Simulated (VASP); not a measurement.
These are HSE06 screened hybrid, VASP's PBE PAW potentials (set 64) (plane waves; VASP 6.6.1) values and carry that method's errors.

VASP input:

### INCAR
```
SYSTEM = Ga32As31
PREC = Normal
ENCUT = 400
EDIFF = 1E-5
NELM = 50
ALGO = Normal
LREAL = Auto
LASPH = .TRUE.
ISMEAR = 0
SIGMA = 0.05
GGA = PE
LMAXMIX = 4
LWAVE = .FALSE.
LCHARG = .FALSE.
NELMIN = 4
ISYM = 0
NELECT = 250.0
ISPIN = 2
NUPDOWN = 2
MAGMOM = 63*0.0317
LORBIT = 10
HFSCREEN = 0.2
AEXX = 0.25
LHFCALC = .TRUE.
PRECFOCK = Fast
ISIF = 0
```

### POSCAR
```
Ga32As31
11.522210
  1.0000000366   0.0000000000   0.0000000000
  0.0000000000   1.0000000366   0.0000000000
  0.0000000000   0.0000000000   1.0000000366
Ga As
32 31
Cart
  0.4987908066   0.0005814591   0.0002813554
  0.7497028940   0.2506789244   0.9992402757
  0.7500819638   0.9987189266   0.2503811057
  0.0003611442   0.9997012935   0.9994563082
  0.2507966558   0.2488013893   0.0003624839
  0.5004912229   0.4996407053   0.9990801061
  0.7512905710   0.7497730825   0.0004716603
  0.2502897469   0.0005228041   0.2487540866
  0.4964144384   0.2460979711   0.2464323698
  0.7532541904   0.5033760138   0.2473021249
  0.5004683358   0.9990554511   0.5004905877
  0.7530246664   0.2480996036   0.5018868252
  0.7511672586   0.0013039827   0.7495516290
  0.9995582114   0.5011626939   0.0007622451
  0.2495374462   0.7502836273   0.9995242912
  0.0013562486   0.2501525895   0.2500308935
  0.2486851309   0.4998125793   0.2503447311
  0.5001337088   0.7515713034   0.2500892160
  0.9996942842   0.0007888356   0.5014057647
  0.2487746560   0.2503061635   0.5000610017
  0.4961372989   0.5040666839   0.5040228386
  0.7501633431   0.7516461706   0.5002037219
  0.2496900671   0.9996808236   0.7507007234
  0.5005929035   0.2501679426   0.7511422809
  0.7500764330   0.4998500646   0.7512784010
  0.9997079974   0.7495737243   0.2486161985
  0.0013977230   0.5001924534   0.5003593098
  0.2505976171   0.7499671306   0.5013984421
  0.9995098203   0.2486511341   0.7499816330
  0.2505077702   0.5013063654   0.7500428973
  0.4986070541   0.7496187974   0.7501584250
  0.0004625733   0.7505377267   0.7506552972
  0.6262620220   0.1254496486   0.1256174461
  0.8743650220   0.3740762095   0.1258617535
  0.8745812821   0.1256842895   0.3737284363
  0.1251948599   0.1249850544   0.1246654481
  0.3756721639   0.3760840589   0.1257367534
  0.6239243830   0.6244492047   0.1257288801
  0.8751706539   0.8749428689   0.1248803849
  0.3755611397   0.1254811996   0.3763836095
  0.8746073155   0.6246494700   0.3763673026
  0.6243701065   0.1262933907   0.6239336994
  0.8745800375   0.3761009102   0.6244745103
  0.8748309490   0.1251870001   0.8752537720
  0.1249618795   0.6249915636   0.1248944777
  0.3747948000   0.8752448570   0.1246978499
  0.1248857867   0.3750155692   0.3751194786
  0.3754915392   0.6246195927   0.3737400811
  0.6249615951   0.8751235882   0.3751639902
  0.1249676051   0.1250109364   0.6253178629
  0.3755589104   0.3738813880   0.6246718245
  0.6262056566   0.6246579232   0.6246748866
  0.8751635076   0.8755238419   0.6253699908
  0.3751401312   0.1250472211   0.8749366955
  0.6250761974   0.3750021253   0.8749747891
  0.8751464982   0.6250368243   0.8752489663
  0.1249017287   0.8750961025   0.3750032634
  0.1253836630   0.6252575702   0.6253233248
  0.3750600631   0.8750243618   0.6253499747
  0.1249959887   0.3749736951   0.8751839333
  0.3750290197   0.6248633878   0.8752478101
  0.6250898094   0.8752694757   0.8749310714
  0.1250246505   0.8750294102   0.8750536586
```

### KPOINTS
```
Regular mesh
0
Gamma
 1 1 1
0 0 0
```

POTCAR, in this order: Ga As (PBE.64 set). Program: vasp_gam. Read from the step before: WAVECAR.

The run wrote:

File OSZICAR:
```
       N       E                     dE             d eps       ncg     rms          rms(c)
DAV:   1    -0.305453107330E+03   -0.30545E+03   -0.21618E+01   632   0.125E+01    0.134E+01
DAV:   2    -0.305582947245E+03   -0.12984E+00   -0.54895E-01   676   0.114E+00    0.889E+00
DAV:   3    -0.305535970633E+03    0.46977E-01   -0.36408E-02   708   0.333E-01    0.522E+00
DAV:   4    -0.305526667130E+03    0.93035E-02   -0.19705E-02   720   0.239E-01    0.296E+00
DAV:   5    -0.305528247582E+03   -0.15805E-02   -0.11067E-02   728   0.182E-01    0.167E+00
DAV:   6    -0.305526193908E+03    0.20537E-02   -0.41273E-03   728   0.112E-01    0.917E-01
DAV:   7    -0.305525232408E+03    0.96150E-03   -0.97567E-04   736   0.558E-02    0.504E-01
DAV:   8    -0.305524918494E+03    0.31391E-03   -0.24059E-04   700   0.288E-02    0.277E-01
DAV:   9    -0.305524829849E+03    0.88645E-04   -0.92952E-05   692   0.169E-02    0.149E-01
DAV:  10    -0.305524811972E+03    0.17876E-04   -0.39768E-05   436   0.965E-03    0.822E-02
DAV:  11    -0.305524813375E+03   -0.14030E-05   -0.28962E-05   372   0.718E-03
   1 F= -.30552481E+03 E0= -.30552442E+03  d E =-.781691E-03  mag=     2.0000
```

**OUTCAR**
```
------------------------ aborting loop because EDIFF is reached ----------------------------------------
  volume of cell :     1529.70
      direct lattice vectors                 reciprocal lattice vectors
    11.522210421  0.000000000  0.000000000     0.086788903  0.000000000  0.000000000
     0.000000000 11.522210421  0.000000000     0.000000000  0.086788903  0.000000000
     0.000000000  0.000000000 11.522210421     0.000000000  0.000000000  0.086788903
  FREE ENERGIE OF THE ION-ELECTRON SYSTEM (eV)
  ---------------------------------------------------
  free  energy   TOTEN  =      -305.5248133754 eV

  energy  without entropy=     -305.5240316849  energy(sigma->0) =     -305.52442253

  exchange ACFDT corr.  =         0.00000000  see jH, gK, PRB 81, 115126

 total charge

# of ion       s       p       d       tot
------------------------------------------
    1        1.101   1.160   0.131   2.393
    2        1.103   1.174   0.134   2.411
    3        1.102   1.173   0.134   2.410
    4        1.102   1.168   0.133   2.403
    5        1.102   1.159   0.131   2.392
    6        1.104   1.173   0.133   2.410
    7        1.102   1.158   0.131   2.391
    8        1.102   1.158   0.131   2.390
    9        1.142   1.010   0.101   2.253
   10        1.142   1.006   0.101   2.249
   11        1.104   1.172   0.133   2.409
   12        1.141   1.002   0.101   2.244
   13        1.102   1.159   0.131   2.392
   14        1.101   1.160   0.132   2.393
   15        1.102   1.169   0.133   2.403
   16        1.102   1.174   0.134   2.410
   17        1.103   1.173   0.134   2.409
   18        1.103   1.172   0.133   2.408
   19        1.101   1.160   0.132   2.392
   20        1.104   1.172   0.133   2.409
   21        1.141   1.007   0.102   2.250
   22        1.104   1.171   0.133   2.408
   23        1.101   1.169   0.133   2.404
   24        1.103   1.174   0.134   2.411
   25        1.103   1.173   0.133   2.409
   26        1.102   1.158   0.131   2.392
   27        1.104   1.171   0.133   2.408
   28        1.100   1.160   0.132   2.392
   29        1.102   1.159   0.131   2.392
   30        1.101   1.162   0.132   2.394
   31        1.101   1.161   0.131   2.393
   32        1.101   1.168   0.133   2.402
   33        1.227   1.594   0.026   2.847
   34        1.226   1.595   0.026   2.848
   35        1.225   1.597   0.026   2.848
   36        1.223   1.609   0.026   2.857
   37        1.227   1.592   0.026   2.846
   38        1.228   1.591   0.026   2.845
   39        1.223   1.609   0.026   2.857
   40        1.228   1.590   0.026   2.844
   41        1.228   1.590   0.026   2.844
   42        1.228   1.592   0.026   2.845
   43        1.228   1.591   0.026   2.845
   44        1.223   1.609   0.026   2.857
   45        1.223   1.609   0.026   2.857
   46        1.223   1.608   0.026   2.856
   47        1.230   1.605   0.026   2.861
   48        1.226   1.596   0.026   2.848
   49        1.230   1.606   0.026   2.861
   50        1.223   1.608   0.026   2.857
   51        1.226   1.594   0.026   2.847
   52        1.227   1.593   0.026   2.846
   53        1.223   1.608   0.026   2.856
   54        1.223   1.608   0.026   2.857
   55        1.230   1.608   0.026   2.863
   56        1.223   1.607   0.026   2.856
   57        1.235   1.580   0.024   2.839
   58        1.223   1.608   0.026   2.856
   59        1.223   1.608   0.026   2.857
   60        1.235   1.579   0.024   2.839
   61        1.223   1.609   0.026   2.857
   62        1.236   1.577   0.025   2.837
   63        1.229   1.608   0.026   2.862
--------------------------------------------------
tot         73.448  86.263   4.909 164.621

 magnetization (x)

# of ion       s       p       d       tot
------------------------------------------
    1        0.002   0.003   0.003   0.008
    2        0.026   0.006   0.002   0.034
    3        0.026   0.005   0.002   0.033
    4        0.019   0.004   0.002   0.025
    5        0.001   0.004   0.003   0.008
    6        0.026   0.007   0.003   0.036
    7        0.001   0.004   0.003   0.008
    8        0.002   0.005   0.003   0.009
    9        0.001   0.012   0.002   0.014
   10        0.001   0.012   0.001   0.015
   11        0.026   0.007   0.003   0.036
   12        0.003   0.016   0.001   0.020
   13        0.002   0.003   0.003   0.007
   14        0.002   0.003   0.002   0.007
   15        0.019   0.003   0.002   0.024
   16        0.026   0.006   0.002   0.033
   17        0.026   0.006   0.002   0.034
   18        0.026   0.005   0.002   0.033
   19        0.002   0.001   0.001   0.004
   20        0.026   0.007   0.003   0.036
   21        0.007   0.023   0.000   0.030
   22        0.026   0.006   0.003   0.035
...
```
(Selected blocks of OUTCAR.)

File OUTCAR:
```
 val. band max:        2.7150244823   @ k =   0.0000   0.0000   0.0000

 cond. band min:       1.7851790365   @ k =   0.0000   0.0000   0.0000


 Fermi energy:         2.9944358085

 spin component 1

 k-point     1 :       0.0000    0.0000    0.0000
  band No.  band energies     occupation
      1     -11.7660      1.00000
      2     -10.9259      1.00000
      3     -10.9183      1.00000
      4     -10.9056      1.00000
      5     -10.8988      1.00000
      6     -10.8936      1.00000
      7     -10.7765      1.00000
      8     -10.2582      1.00000
      9     -10.2576      1.00000
     10     -10.2564      1.00000
     11     -10.2512      1.00000
     12     -10.2453      1.00000
     13     -10.2437      1.00000
     14     -10.2324      1.00000
     15     -10.2291      1.00000
     16     -10.2177      1.00000
     17     -10.2149      1.00000
     18     -10.2006      1.00000
     19     -10.1359      1.00000
     20     -10.1317      1.00000
     21     -10.1274      1.00000
     22     -10.1127      1.00000
     23      -9.7386      1.00000
     24      -9.4242      1.00000
     25      -9.4190      1.00000
     26      -9.3852      1.00000
     27      -9.3699      1.00000
     28      -9.3619      1.00000
     29      -9.3559      1.00000
     30      -9.3462      1.00000
     31      -9.3378      1.00000
     32      -5.3677      1.00000
     33      -5.3576      1.00000
     34      -5.3556      1.00000
     35      -5.3256      1.00000
     36      -5.1811      1.00000
     37      -5.1797      1.00000
     38      -5.1789      1.00000
     39      -5.1662      1.00000
     40      -5.1594      1.00000
     41      -5.1555      1.00000
     42      -5.0073      1.00000
     43      -5.0016      1.00000
     44      -4.9999      1.00000
     45      -4.6573      1.00000
     46      -4.1859      1.00000
     47      -4.1839      1.00000
     48      -4.1781      1.00000
     49      -4.1736      1.00000
...
```

NUPDOWN = 2 holds the cell in a triplet. Its highest filled spin-up level (2.72 eV) lies above the lowest empty spin-down level (1.79 eV), so this is an excited state and not the vacancy's ground state, and the two band edges printed don't give a gap. The cell is charged, with a uniform compensating background. The supercell is sampled at Γ alone, which is coarse: total energies, pressure and levels can be off, energies of defects by several tenths of an eV.

The cell is a supercell with a defect, built from GaAs (zinc blende): vac_As, charge +1. The cell's shape comes from a PBE relaxation.
